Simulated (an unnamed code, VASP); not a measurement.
# Cross-check of CdO between VASP and the unnamed code

Aim: how closely do two programs agree when they are given the same cell, functional and k mesh? The cell is taken from a series of runs on this material, whose earlier steps may have relaxed, scaled, displaced or heated it; both programs get it as it stands.

Program: the unnamed code. Level of theory: plane waves, with VASP 6.6.1 beside it; LDA. Results are calculated unless marked as measured.

## Step 1: The starting structure

The cell holds 2 atoms: 1 Cd and 1 O. Its edges and angles: a = 3.645 Å, b = 3.645 Å, c = 23.800 Å, α = 90.0°, β = 90.0°, γ = 120.0°. Vacuum lies along c.

Coordinates:

```
Cd O
1.0
     3.64453    0.00000    0.00000
    -1.82226    3.15626    0.00000
     0.00000    0.00000   23.80000
Cd O
1 1
Direct
  0.33333 0.66667 0.42017
  0.66667 0.33333 0.42017
```

## Step 2: VASP: zone-centre phonons, LDA, pair 1

Second derivatives magnify differences that forces hide, and they need a tight electronic threshold.

Lines of VASP's logs that name or quote its potential files are left out.

INCAR reads:

```
SYSTEM = CdO
PREC = Accurate
ENCUT = 600
EDIFF = 1E-08
NELM = 120
ISMEAR = 0
SIGMA = 0.01
LREAL = .FALSE.
ALGO = Normal
GGA = PW92
NBANDS = 15
LORBIT = 11
LWAVE = .FALSE.
LCHARG = .FALSE.
ISIF = 2
IBRION = 8
LASPH = .TRUE.
GGA_COMPAT = .FALSE.
EFERMI = MIDGAP
NELMDL = -8
KPAR = 2
```

POSCAR reads:

```
CdO
1.0
    3.6445298728      0.0000000000      0.0000000000
   -1.8222649364      3.1562554547      0.0000000000
    0.0000000000      0.0000000000     23.8000000000
Cd O
1 1
Direct
    0.3333333333      0.6666666667      0.4201680672
    0.6666666666      0.3333333334      0.4201680672
```

KPOINTS reads:

```
Automatic mesh
0
Gamma
9 9 1
0 0 0
```

PAW data sets: Cd and O (LDA family, release 64).

Run with:

```console
$ mpirun -np 2 vasp_std
```

Numbers of over 12 decimals in the logs are rounded to 6 here.

The log of the run:

```text
[banner, memory and clock lines left out]
running    2 mpi-ranks, on    1 nodes
 distrk:  each k-point on    1 cores,    2 groups
 distr:  one band on    1 cores,    1 groups

 POSCAR found type information on POSCAR CdO
 POSCAR found :  2 types and       2 ions
|                                                                             |
|               ----> ADVICE to this user running VASP <----                  |
|                                                                             |
|     You enforced a specific xc type in the INCAR file but a different       |
|     [... a line on the potential file left out ...]
|     I HOPE YOU KNOW WHAT YOU ARE DOING!                                     |
|                                                                             |

 LDA part: xc-table for (Slater(with rela. corr.)+PW92), standard interpolation
 POSCAR, INCAR and KPOINTS ok, starting setup
 FFT: planning ... GRIDC
 FFT: planning ... GRID_SOFT
 FFT: planning ... GRID
 WAVECAR not read
 entering main loop
       N       E                     dE             d eps       ncg     rms          rms(c)
DAV:   1     0.156729071517E+03    0.15673E+03   -0.64718E+03   360   0.942E+02
DAV:   2     0.869814091963E+01   -0.14803E+03   -0.13653E+03   562   0.224E+02
DAV:   3    -0.103893880498E+02   -0.19088E+02   -0.18844E+02   367   0.920E+01
DAV:   4    -0.107608731717E+02   -0.37149E+00   -0.37120E+00   409   0.144E+01
DAV:   5    -0.107641024504E+02   -0.32293E-02   -0.32287E-02   444   0.118E+00
DAV:   6    -0.107641424471E+02   -0.39997E-04   -0.39997E-04   409   0.132E-01
DAV:   7    -0.107641433041E+02   -0.85697E-06   -0.85702E-06   451   0.156E-02
DAV:   8    -0.107641433280E+02   -0.23909E-07   -0.23881E-07   437   0.230E-03    0.126E+01
DAV:   9    -0.854978653983E+01    0.22144E+01   -0.10291E+01   445   0.436E+01    0.909E+00
DAV:  10    -0.842471868736E+01    0.12507E+00   -0.12235E+00   360   0.985E+00    0.506E+00
DAV:  11    -0.836402997260E+01    0.60689E-01   -0.22894E-01   409   0.393E+00    0.679E-01
DAV:  12    -0.835929120624E+01    0.47388E-02   -0.16816E-02   449   0.104E+00    0.183E-01
DAV:  13    -0.835986524073E+01   -0.57403E-03   -0.18135E-03   388   0.448E-01    0.663E-02
DAV:  14    -0.836001974855E+01   -0.15451E-03   -0.32239E-04   463   0.154E-01    0.529E-02
[...]
DAV:  20    -0.836145944323E+01   -0.12137E-03   -0.10547E-05   367   0.991E-03    0.144E-03
DAV:  21    -0.836147022559E+01   -0.10782E-04   -0.32923E-07   440   0.320E-03    0.116E-03
DAV:  22    -0.836148856154E+01   -0.18336E-04   -0.93895E-07   402   0.303E-03    0.336E-04
DAV:  23    -0.836149016789E+01   -0.16064E-05   -0.29705E-08   404   0.107E-03    0.228E-04
DAV:  24    -0.836149187732E+01   -0.17094E-05   -0.45748E-08   362   0.719E-04    0.727E-05
DAV:  25    -0.836149201631E+01   -0.13899E-06   -0.16147E-09   306   0.213E-04    0.534E-05
DAV:  26    -0.836149208124E+01   -0.64929E-07   -0.11076E-09   278   0.118E-04    0.105E-05
DAV:  27    -0.836149208854E+01   -0.73014E-08   -0.15364E-10   292   0.559E-05
   1 F= -.83614921E+01 E0= -.83614921E+01  d E =0.000000E+00
 Linear response reoptimize wavefunctions to high precision
DAV:   1    -0.836149209267E+01   -0.41305E-08    0.13623E-11   271   0.319E-05
DAV:   2    -0.836149209272E+01   -0.45475E-10    0.79815E-11   306   0.119E-05
 Linear response DOF=           4
 Linear response progress:
  Degree of freedom:   1/  4
       N       E                     dE             d eps       ncg     rms          rms(c)
RMM:   1    -0.433085912654E+00   -0.43309E+00   -0.21791E-01  2074   0.355E+00
RMM:   2    -0.430016705912E+00    0.30692E-02   -0.58761E-03  1948   0.538E-01    0.247E-01
RMM:   3    -0.429638156823E+00    0.37855E-03   -0.14857E-04  1920   0.870E-02    0.146E-01
RMM:   4    -0.429311668197E+00    0.32649E-03   -0.10211E-04  2202   0.755E-02    0.147E-02
RMM:   5    -0.429318326444E+00   -0.66582E-05   -0.24306E-06  2191   0.106E-02    0.355E-03
RMM:   6    -0.429329520225E+00   -0.11194E-04   -0.27590E-07  2189   0.378E-03    0.889E-04
RMM:   7    -0.429334981152E+00   -0.54609E-05   -0.22999E-08  2217   0.803E-04    0.125E-04
RMM:   8    -0.429335369359E+00   -0.38821E-06   -0.15097E-08  2201   0.180E-04    0.679E-05
RMM:   9    -0.429335022688E+00    0.34667E-06   -0.27765E-08  2206   0.111E-04    0.130E-05
RMM:  10    -0.429334971880E+00    0.50808E-07   -0.25220E-08  2269   0.197E-05    0.747E-06
RMM:  11    -0.429334933773E+00    0.38106E-07   -0.73188E-09  2228   0.158E-05    0.165E-06
RMM:  12    -0.429334932111E+00    0.16625E-08   -0.22643E-09  2182   0.461E-06    0.752E-07
 first order change of Fermi-energy   0.55463E+00
 force on displaced ion       1 direction 1 :  -9.302   0.000   0.000
 Linear response progress:
  Degree of freedom:   2/  4
       N       E                     dE             d eps       ncg     rms          rms(c)
RMM:   1    -0.456495890958E+00   -0.45650E+00   -0.20287E-01   662   0.342E+00
RMM:   2    -0.457272034448E+00   -0.77614E-03   -0.28285E-03   609   0.415E-01    0.709E-02
RMM:   3    -0.456788441972E+00    0.48359E-03   -0.10163E-04   669   0.674E-02    0.384E-02
RMM:   4    -0.456334509684E+00    0.45393E-03   -0.83045E-05   673   0.528E-02    0.871E-03
RMM:   5    -0.456296927625E+00    0.37582E-04   -0.57331E-06   682   0.113E-02    0.350E-03
RMM:   6    -0.456331305473E+00   -0.34378E-04   -0.14278E-06   683   0.512E-03    0.197E-03
RMM:   7    -0.456380949843E+00   -0.49644E-04   -0.26190E-06   693   0.560E-03    0.104E-03
RMM:   8    -0.456380451236E+00    0.49861E-06   -0.10209E-06   723   0.276E-03    0.400E-04
RMM:   9    -0.456380600236E+00   -0.14900E-06   -0.25869E-07   723   0.127E-03    0.328E-04
RMM:  10    -0.456385180979E+00   -0.45807E-05   -0.35335E-07   741   0.137E-03    0.137E-04
RMM:  11    -0.456384699325E+00    0.48165E-06   -0.19198E-08   720   0.291E-04    0.817E-05
RMM:  12    -0.456384033577E+00    0.66575E-06   -0.39078E-08   741   0.438E-04    0.395E-05
RMM:  13    -0.456384517454E+00   -0.48388E-06   -0.15146E-08   731   0.151E-04    0.142E-05
RMM:  14    -0.456384354625E+00    0.16283E-06   -0.51527E-08   736   0.136E-04    0.998E-06
RMM:  15    -0.456384395716E+00   -0.41091E-07    0.84365E-08   726   0.584E-05    0.361E-06
RMM:  16    -0.456384379404E+00    0.16312E-07   -0.13225E-08   713   0.281E-05    0.356E-06
RMM:  17    -0.456384408921E+00   -0.29517E-07   -0.33448E-09   722   0.449E-05    0.163E-06
RMM:  18    -0.456384396202E+00    0.12719E-07   -0.70903E-09   635   0.119E-05    0.769E-07
RMM:  19    -0.456384400296E+00   -0.40939E-08   -0.54038E-09   636   0.165E-05    0.217E-07
 first order change of Fermi-energy  -0.17827E-03
 force on displaced ion       1 direction 3 :   0.000  -0.000  -1.981
 Linear response progress:
  Degree of freedom:   3/  4
       N       E                     dE             d eps       ncg     rms          rms(c)
RMM:   1    -0.354749368520E+00   -0.35475E+00    0.40674E-01  2407   0.369E+00
RMM:   2    -0.351616924701E+00    0.31324E-02   -0.67670E-03  1898   0.561E-01    0.273E-01
RMM:   3    -0.352330487726E+00   -0.71356E-03   -0.40001E-04  1869   0.126E-01    0.154E-01
RMM:   4    -0.353288396289E+00   -0.95791E-03   -0.31089E-04  1891   0.112E-01    0.153E-02
RMM:   5    -0.353188652617E+00    0.99744E-04   -0.12813E-05  1959   0.227E-02    0.359E-03
RMM:   6    -0.353157705756E+00    0.30947E-04   -0.68001E-07  1915   0.487E-03    0.114E-03
RMM:   7    -0.353162814230E+00   -0.51085E-05   -0.43715E-08  1975   0.116E-03    0.348E-04
RMM:   8    -0.353161665040E+00    0.11492E-05    0.34653E-08  2085   0.356E-04    0.932E-05
RMM:   9    -0.353162112925E+00   -0.44788E-06    0.80467E-08  2080   0.138E-04    0.326E-05
RMM:  10    -0.353162180433E+00   -0.67508E-07    0.33538E-08  2120   0.481E-05    0.100E-05
RMM:  11    -0.353162175703E+00    0.47299E-08   -0.53468E-09  2120   0.184E-05    0.458E-06
 first order change of Fermi-energy  -0.55446E+00
 force on displaced ion       2 direction 1 :  -9.263  -0.000   0.000
 Linear response progress:
  Degree of freedom:   4/  4
       N       E                     dE             d eps       ncg     rms          rms(c)
RMM:   1    -0.386955264352E+00   -0.38696E+00    0.25640E-01   657   0.341E+00
RMM:   2    -0.381067359281E+00    0.58879E-02   -0.55298E-03   550   0.490E-01    0.117E-01
RMM:   3    -0.381765438034E+00   -0.69808E-03   -0.55257E-04   602   0.133E-01    0.641E-02
RMM:   4    -0.382753686838E+00   -0.98825E-03   -0.41748E-04   596   0.112E-01    0.132E-02
RMM:   5    -0.382754481624E+00   -0.79479E-06   -0.27890E-05   650   0.275E-02    0.311E-03
RMM:   6    -0.382723098636E+00    0.31383E-04   -0.84714E-07   651   0.505E-03    0.172E-03
RMM:   7    -0.382694675001E+00    0.28424E-04   -0.34615E-06   691   0.688E-03    0.136E-03
RMM:   8    -0.382689346100E+00    0.53289E-05   -0.16043E-07   670   0.219E-03    0.637E-04
RMM:   9    -0.382694481413E+00   -0.51353E-05   -0.10128E-06   686   0.301E-03    0.335E-04
RMM:  10    -0.382688506950E+00    0.59745E-05   -0.20921E-07   686   0.122E-03    0.169E-04
RMM:  11    -0.382689404106E+00   -0.89716E-06   -0.66238E-08   725   0.589E-04    0.102E-04
RMM:  12    -0.382690168070E+00   -0.76396E-06   -0.30254E-08   735   0.414E-04    0.522E-05
RMM:  13    -0.382689847651E+00    0.32042E-06   -0.16279E-09   739   0.335E-04    0.239E-05
RMM:  14    -0.382690033383E+00   -0.18573E-06    0.61809E-08   739   0.175E-04    0.889E-06
RMM:  15    -0.382689971967E+00    0.61416E-07    0.17973E-07   731   0.837E-05    0.517E-06
RMM:  16    -0.382689954896E+00    0.17071E-07   -0.48231E-08   726   0.592E-05    0.119E-06
RMM:  17    -0.382689935265E+00    0.19631E-07    0.25499E-08   643   0.148E-05    0.845E-07
RMM:  18    -0.382689933421E+00    0.18444E-08   -0.76035E-09   622   0.886E-06    0.204E-07
 first order change of Fermi-energy   0.63089E-03
 force on displaced ion       2 direction 3 :   0.000  -0.000  -2.017
 Linear response finished
```

OUTCAR, selected parts (step 2):

```text
ion  position               nearest neighbor table
   1  0.333  0.667  0.420-   2 2.10   2 2.10   2 2.10
   2  0.667  0.333  0.420-   1 2.10   1 2.10   1 2.10

  LATTYP: Found a hexagonal cell.
 ALAT       =     3.6445298728
 C/A-ratio  =     6.5303347292

 Subroutine GETGRP returns: Found 12 space group operations
 (whereof  6 operations were pure point group operations)

The static configuration has the point symmetry C_3v.
 The point group associated with its full space group is D_3h.

 Found     12 irreducible k-points:

   k-points           NKPTS =     12   k-points in BZ     NKDIM =     12   number of bands    NBANDS=     15

   dimension x,y,z NGX =    30 NGY =   30 NGZ =  192
   dimension x,y,z NGXF=    60 NGYF=   60 NGZF=  384

   ENCUT  =  600.0 eV  44.10 Ry    6.64 a.u.   7.28  7.28 47.53*2*pi/ulx,y,z

   NELECT =      18.0000    total number of electrons

 k-points in reciprocal lattice and weights: Automatic mesh
   0.00000000  0.00000000  0.00000000       0.012
   0.11111111  0.00000000  0.00000000       0.074
   0.22222222  0.00000000  0.00000000       0.074
   0.33333333  0.00000000  0.00000000       0.074
   0.44444444  0.00000000  0.00000000       0.074
   0.11111111  0.11111111  0.00000000       0.074
   0.22222222  0.11111111  0.00000000       0.148
   0.33333333  0.11111111  0.00000000       0.148
   0.44444444  0.11111111  0.00000000       0.074
   0.22222222  0.22222222  0.00000000       0.074
   0.33333333  0.22222222  0.00000000       0.148
   0.33333333  0.33333333  0.00000000       0.025

 average (electrostatic) potential at core
       1 -45.1987       2 -79.4983

  Total       -1.3129904     -1.3129904     -0.0537380      0.0000000      0.0000000      0.0000000
  in kB       -7.6838970     -7.6838970     -0.3144863      0.0000000      0.0000000      0.0000000
  external PRESSURE =      -5.2274267 kB  Pullay stress =       0.0000000 kB

  energy-cutoff  :      600.00
  volume of cell :      273.77
      direct lattice vectors                 reciprocal lattice vectors
     3.644529873  0.000000000  0.000000000     0.274383812  0.158415568  0.000000000
    -1.822264936  3.156255455  0.000000000     0.000000000  0.316831136  0.000000000
     0.000000000  0.000000000 23.800000000     0.000000000  0.000000000  0.042016807

 POSITION                                       TOTAL-FORCE (eV/Angst)
 -----------------------------------------------------------------------------------
     -0.00000      2.10417     10.00000         0.000000      0.000000     -0.000000
      1.82226      1.05209     10.00000        -0.000000      0.000000      0.000000
 -----------------------------------------------------------------------------------
    total drift:                               -0.000000      0.000000     -0.000045

 Eigenvectors and eigenvalues of the dynamical matrix
 ----------------------------------------------------

   1 f  =   12.717002 THz    79.903282 2PiTHz  424.193537 cm-1    52.593272 meV
             X         Y         Z           dx          dy          dz
     -0.000000  2.104170 10.000000     0.000021   -0.353638   -0.000000
      1.822265  1.052085 10.000000    -0.000055    0.935382    0.000000

   2 f  =   12.717002 THz    79.903282 2PiTHz  424.193537 cm-1    52.593272 meV
             X         Y         Z           dx          dy          dz
     -0.000000  2.104170 10.000000     0.353638    0.000021   -0.000000
      1.822265  1.052085 10.000000    -0.935382   -0.000055    0.000000

   3 f  =    5.925616 THz    37.231743 2PiTHz  197.657273 cm-1    24.506367 meV
             X         Y         Z           dx          dy          dz
     -0.000000  2.104170 10.000000    -0.000000    0.000000   -0.350226
      1.822265  1.052085 10.000000     0.000000    0.000000    0.936665

   4 f/i=    0.008845 THz     0.055577 2PiTHz    0.295048 cm-1     0.036581 meV
             X         Y         Z           dx          dy          dz
     -0.000000  2.104170 10.000000    -0.214993    0.910340    0.000000
      1.822265  1.052085 10.000000    -0.081282    0.344170    0.000000

   5 f/i=    0.008845 THz     0.055577 2PiTHz    0.295048 cm-1     0.036581 meV
             X         Y         Z           dx          dy          dz
     -0.000000  2.104170 10.000000    -0.910340   -0.214993   -0.000000
      1.822265  1.052085 10.000000    -0.344170   -0.081282    0.000000

   6 f/i=    0.017479 THz     0.109824 2PiTHz    0.583037 cm-1     0.072287 meV
             X         Y         Z           dx          dy          dz
     -0.000000  2.104170 10.000000     0.000000   -0.000000    0.936665
      1.822265  1.052085 10.000000    -0.000000    0.000000    0.350226

 ELASTIC MODULI CONTR FROM IONIC RELAXATION (kBar)
 Direction    XX          YY          ZZ          XY          YZ          ZX
 --------------------------------------------------------------------------------
 XX         -85.7568     85.7568      0.0000     -0.0000      0.0000      0.0000
 YY          85.7568    -85.7568     -0.0000      0.0000     -0.0000      0.0000
 ZZ           0.0000     -0.0000     -0.0000      0.0000     -0.0000      0.0000
 XY          -0.0000      0.0000      0.0000    -85.7568      0.0000      0.0000
 YZ           0.0000     -0.0000     -0.0000      0.0000     -0.0000      0.0000
 ZX           0.0000      0.0000      0.0000      0.0000      0.0000      0.0000
 --------------------------------------------------------------------------------
```

[end of part 1 of 3]

[Lines on the potential files, build, host, timing and source positions are cut from VASP's logs without a mark.]

[Logs are printed without paths, hosts, clocks, repeated set-up lines and the standing remarks that a program may print on its own settings, such as how far it seeks lower states.]

[Hosts, paths, dates, database ids (printed as entryN), source tags and the programs' standing remarks are cut or masked in the printed files.]

[VASP runs that did not converge can be left out without a line of their own.]
